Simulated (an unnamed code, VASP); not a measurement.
# Cross-check of Mo2C between VASP and the unnamed code, part 2 of 2

Aim: how closely do two programs agree when they are given the same cell, functional and k mesh? The cell is taken from a series of runs on this material, whose earlier steps may have relaxed, scaled, displaced or heated it; both programs get it as it stands.

VASP 6.6.1 and the unnamed code.

So far: The starting structure; VASP: zone-centre phonons, PBEsol.

### Step 3. The unnamed code: zone-centre phonons, PBEsol

Level of this step: the unnamed code beside VASP: Kohn-Sham DFT, plane waves, PBEsol (unnamed code).

The unnamed code runs on its PAW soft_1 files.

The same cell, functional, mesh and smearing now go to the unnamed code, which takes its cutoff from its data sets.

File input.yaml:

```yaml
crystal:
  lattice:
    - [3.0486958949, 0.0, 0.0]
    - [-1.5243479474, 2.6402480934, 0.0]
    - [0.0, 0.0, 28.6]
  atoms:
    - { symbol: C, position: [0.0, 0.0, 0.3496503497] }
    - { symbol: Mo, position: [0.3333333333, 0.6666666667, 0.388200141] }
    - { symbol: Mo, position: [0.6666666667, 0.3333333333, 0.3111005584] }
  periodic: [true, true, false]
kpoints:
  mp_grid: { grid: [18, 18, 1] }
hamiltonian:
  xc: pbesol
  pseudopotentials: { kind: paw, paw: { folder: soft_1 }, xc_functional: pbe }
scf:
  occupations: { method: methfessel_paxton, width: 0.2 }
output:
  eigenvalues: true
phonons:
  method: dfpt
```

The run is started by

```bash
$ dft run input.yaml --threads 4 --pin off --max-ram 16384MiB --backend cpu --events-out ev --progress --plain --runs-dir out
```

Numbers of over 12 decimals in the logs are rounded to 6 here.

Log:

```text
Warning: crystal.symmetry: narrowed to the stabiliser of the run's FFT grids — unitary ops 12 → 6. A phonons.method: dfpt run fills in the rows of the dynamical matrix that it does not solve by its symmetry operations, which is exact only for operations that map its FFT grids onto themselves: filled in by any other, the frequencies could depend on the order in which like atoms are typed, or, by more than the grids' own error, on where the crystal sits among the grids' points. Excluded: 6 operations. The run can therefore solve more perturbations, solve them on more k-points, or both, and cost more. [rest of the remark cut]
Engine: dft, aarch64-unknown-linux-gnu
Pseudopotentials: kind: paw
Pseudopotential: C, paw, valence charge 4, recommended cutoff 420 eV (normal), soft_1/C.paw
Pseudopotential: Mo, paw, valence charge 14, recommended cutoff 420 eV (normal), soft_1/Mo.paw
Functional definition: PBEsol
  exchange = pbesol_x
  correlation = pbesol_c
Crystal: 3 atoms, lattice volume = 230.210 Å³
Basis set: ecut = 420 eV, 4475 PW (Γ), exchange–correlation on 48×48×384 points (8 copies of the dense FFT grid, shifted against one another)
Bands: 20, of which v1, the nominal top of the filled ones, is band 16 counted from 1 (15 counted from 0)
Symmetry: 12 space group operations
k-points: 91 of 324 (irreducible under 2 space group operations, time reversal used)
Non-local potential: C, projectors of the file, l = 0: 2, l = 1: 2, l = 2: 1
Non-local potential: Mo, projectors of the file, l = 0: 3, l = 1: 2, l = 2: 2, l = 3: 1
PAW form: soft (Blöchl's): semilocal exchange-correlation on the pseudo side does not see the compensation charge
PAW frozen core: C, regenerated for the run's functional, and the local potential with it (the file was generated under x = pbe(κ = 0.804, μ = 0.219515), c = pbe(β = 0.066725))
PAW frozen core: Mo, regenerated for the run's functional, and the local potential with it (the file was generated under x = pbe(κ = 0.804, μ = 0.219515), c = pbe(β = 0.066725))
PAW one-centre angular grid: C, 110 points (default); XC on 64 Gauss nodes
PAW one-centre angular grid: Mo, 590 points (default); XC on 64 Gauss nodes
Initial density: superposition of atomic densities (neutral atoms: chi_scale 0, normalization atom)
Initial wavefunctions: pseudopotential atomic-orbital guess
Functional: x = pbesol(κ = 0.804, μ = 0.123457), c = pbesol(β = 0.046)
SCF iter   1: F=—  HF=-10044.327556 eV  |F-HF|=—  |Δ(HF+E_count)|=         —  Δρ=6.96e-2  dr2=2.25e1  ethr=3.10e-3  ⟨swp⟩=10.9  Hψ=14737  notcnv=0
preconditioner: auto → LDOS  [metal: Δε(μ)=0.005 eV  Ē_g=7.317 eV  σ=0.200 eV  W_gap=0.02  n_scr=16 (ndim 8)  ℏωp=9.8 eV  f_vac=0.752  D(μ)=4.14/eV (n_scr^D=16)  β→1.0]
SCF iter   2: F=—  HF=-10039.346061 eV  |F-HF|=—  |Δ(HF+E_count)|=    4.98e0  S|Δr|=    0.00e0  Δρ=2.59e-2  dr2=1.27e0  ethr=3.10e-3  ⟨swp⟩=5.1  Hψ=6508  notcnv=0
SCF iter   3: F=—  HF=-10039.190307 eV  |F-HF|=—  |Δ(HF+E_count)|=   1.56e-1  S|Δr|=    0.00e0  Δρ=1.01e-2  dr2=4.09e-1  ethr=3.10e-3  ⟨swp⟩=4.1  Hψ=5583  notcnv=0  defer=2
SCF iter   4: F=—  HF=-10039.077465 eV  |F-HF|=—  |Δ(HF+E_count)|=   1.13e-1  S|Δr|=    0.00e0  Δρ=2.74e-3  dr2=2.06e-2  ethr=1.28e-3  ⟨swp⟩=3.6  Hψ=4629  notcnv=0  defer=2
SCF iter   5: F=—  HF=-10039.073465 eV  |F-HF|=—  |Δ(HF+E_count)|=   4.00e-3  S|Δr|=    0.00e0  Δρ=4.76e-4  dr2=9.62e-4  ethr=6.43e-5  ⟨swp⟩=3.8  Hψ=4534  notcnv=0  defer=2
SCF iter   6: F=—  HF=-10039.073576 eV  |F-HF|=—  |Δ(HF+E_count)|=   1.11e-4  S|Δr|=    0.00e0  Δρ=1.33e-4  dr2=7.13e-5  ethr=3.01e-6  ⟨swp⟩=3.5  Hψ=3771  notcnv=0  defer=2
SCF iter   7: F=—  HF=-10039.073591 eV  |F-HF|=—  |Δ(HF+E_count)|=   1.44e-5  S|Δr|=    0.00e0  Δρ=4.91e-5  dr2=1.39e-5  ethr=2.23e-7  ⟨swp⟩=3.7  Hψ=4222  notcnv=0  defer=2
SCF iter   8: F=—  HF=-10039.073592 eV  |F-HF|=—  |Δ(HF+E_count)|=   1.35e-6  S|Δr|=    0.00e0  Δρ=1.56e-5  dr2=1.32e-6  ethr=4.34e-8  ⟨swp⟩=3.4  Hψ=3395  notcnv=0  defer=2
SCF iter   9: F=—  HF=-10039.073729 eV  |F-HF|=—  |Δ(HF+E_count)|=   1.37e-4  S|Δr|=    0.00e0  Δρ=4.04e-6  dr2=3.87e-8  ethr=4.13e-9  ⟨swp⟩=3.9  Hψ=3937  notcnv=0  defer=2
SCF iter  10: F=—  HF=-10039.073729 eV  |F-HF|=—  |Δ(HF+E_count)|=   7.27e-8  S|Δr|=    0.00e0  Δρ=1.15e-6  dr2=4.94e-9  ethr=1.21e-10  ⟨swp⟩=3.9  Hψ=4629  notcnv=0  defer=2
SCF iter  11: F=—  HF=-10039.073729 eV  |F-HF|=—  |Δ(HF+E_count)|=   7.98e-9  S|Δr|=    0.00e0  Δρ=1.61e-7  dr2=8.16e-11  ethr=1.54e-11  ⟨swp⟩=3.7  Hψ=3901  notcnv=0  defer=2
SCF iter  12: F=-10039.073729 eV  HF=-10039.073729 eV  |F-HF|=1.07e-10  |Δ(HF+E_count)|=   1.57e-9  S|Δr|=    0.00e0  Δρ=5.02e-8  dr2=6.39e-12  ethr=1.00e-12  ⟨swp⟩=16.3  Hψ=17756  notcnv=0
SCF 1 converged in 12 iterations: F = -10039.073729 eV  dr2 = 6.39e-12
  greatest PAW one-centre occupation: 0.999 electrons in one spin orbital (limit 2), on the Mo atom at site 2 (counted from 0), in its partial waves of l = 0
DFPT response loops at Γ: preconditioner auto → none (partly filled bands, converged f_vac=0.756); β = 0.50; Broyden in place of MSR1
SCF converged after 12 iterations
Stability not checked: this state was not tested for a lower state beside it, because cold or Methfessel-Paxton smearing, or corrected tetrahedra, fill the levels in a way that the test cannot read (fill_not_monotonic; see scf.lower_state_search)
Free energy (F): -10039.073729 eV
Harris-Foulkes:  -10039.073729 eV  (|F-HF|=1.07e-10)
Internal energy: -10039.064348 eV  (E = F + TS)
E sigma→0 (E₀):  -10039.071383 eV
Entropy (-TS):   -0.009381 eV (-3.127 meV/atom)
Fermi energy:    -4.802837 eV
Step filling:    the computed levels leave a gap of 0.0000 eV = 0.0 smearing widths at the electron count; against every level under it full and every level over it empty, smearing changes F+E_penalty+E_count by -2.777 meV and its σ→0 estimate by -0.432 meV
--- Per-component energies (eV) ---
  E_band       = -896.625228
  E_kinetic    = 928.947127
  E_local      = -69115.325414  (includes V_loc(G=0)·N_el)
  E_nonlocal   = 325.444432
  E_hartree    = 33893.367385
  E_xc         = -394.812079
  E_vxc        = -493.142417  (∫ρ·V_xc dr)
  E_paw        = -6404.675043  (= ΣΔE_a)
  E_vpaw       = -329.284071  (= ΣTr[D̂ρ^β])
  E_aug_tail   = 0.000118  (compensation charges beyond the density's cutoff)
  E_ewald      = 30727.549425
  E_core_change = 0.439700  (= ΣΔE_core)
  E_smearing   = -0.009381  (= −TS)
  E_closure    = 0.000000  (closes the sum)
  Σ components = -10039.073729   (vs F -10039.073729, Δ=0.00e0)
--- Band table (eV; the first three rows and the last of 91) ---
  k-point 0: bands = [... 12 lower, -6.5205, -6.5205, -6.2906, -5.6180, -5.5757, -4.7782, -4.7782, -3.4311]
  k-point 1: bands = [... 12 lower, -6.6796, -6.4654, -6.2930, -5.6098, -5.5215, -4.8196, -4.7974, -3.3762]
  k-point 2: bands = [... 12 lower, -7.0200, -6.3072, -6.3055, -5.8094, -5.3817, -4.8074, -4.7250, -3.2495]
  k-point 90: bands = [... 12 lower, -7.7523, -7.0198, -6.1181, -4.8936, -4.0929, -3.2489, -2.7298, -2.5456]
--- Phonons (Γ-DFPT): 6 representative perturbations + reference, on 91 of 324 k-points (Σ response iterations 36) ---
  ASR residual: 1.103e-4 → 0.000e0 eV/Å²; symmetrization residual: 1.116e-5 eV/Å²
  The last average, over the group as it would stand without the narrowing to the FFT grids, took up to 6.558e-7 eV/Å² of the zone centre's force constants
  ASR residual per site (eV/Å²): 1.80e-5 1.10e-4 1.10e-4
  Γ frequencies (cm⁻¹): 0.00 0.00 0.00 161.59 161.59 254.41 622.48 631.23 631.23
  non-analytic LO–TO correction: not included (Born effective charges unavailable; polar crystals: no LO–TO splitting at Γ)
```

The job ended after 89 s (4 threads of Arm Neoverse V2, shared host; peak memory 1.6 GiB).

### Step 4. Comparison

Known differences besides the potentials themselves: the unnamed code cuts the interaction across the vacuum, VASP repeats the sheet without a dipole correction; the cutoff is 420 eV in the unnamed code and 600 eV in VASP; the unnamed code makes its cores anew for this functional, VASP keeps those of its PBE data sets. Total energies have different zeros and are not compared.

The two programs side by side:

```tsv
quantity	unnamed code	VASP	difference
optical mode 1 to 2 (cm⁻¹)	161.6	164.2	-1.57 %
optical mode 3 (cm⁻¹)	254.4	255.7	-0.52 %
optical mode 4 (cm⁻¹)	622.5	623.1	-0.11 %
optical mode 5 to 6 (cm⁻¹)	631.2	631.8	-0.09 %
```

Modes are paired by rising frequency, not by their patterns, so a pair may set unlike modes beside each other; they are those without the splitting of longitudinal modes. Where the cell holds vacuum, a pressure given here is an average over it and none of the material.

### Step 5. Outcome

```
r.m.s. difference of the optical zone-centre modes, each program's sorted by frequency (zone-centre phonons, PBEsol) : 1.6 cm⁻¹
difference in optical mode 1 to 2 (zone-centre phonons, PBEsol)                                                      : -1.6 %
```

The r.m.s. difference of the optical zone-centre modes, each program's sorted by frequency is 1.6 cm⁻¹ (zone-centre phonons, PBEsol). Among the rows given in per cent, the largest difference of the zone-centre phonons, PBEsol pair is in optical mode 1 to 2, -1.6 %. How closely two codes agree says nothing of how well the functional describes the real material.

[Lines on the potential files, build, host, timing and source positions are cut from VASP's logs without a mark.]

[Logs are printed without paths, hosts, clocks, repeated set-up lines and the standing remarks that a program may print on its own settings, such as how far it seeks lower states.]

[Hosts, paths, dates, database ids (printed as entryN), source tags and the programs' standing remarks are cut or masked in the printed files.]

[VASP runs that did not converge can be left out without a line of their own.]
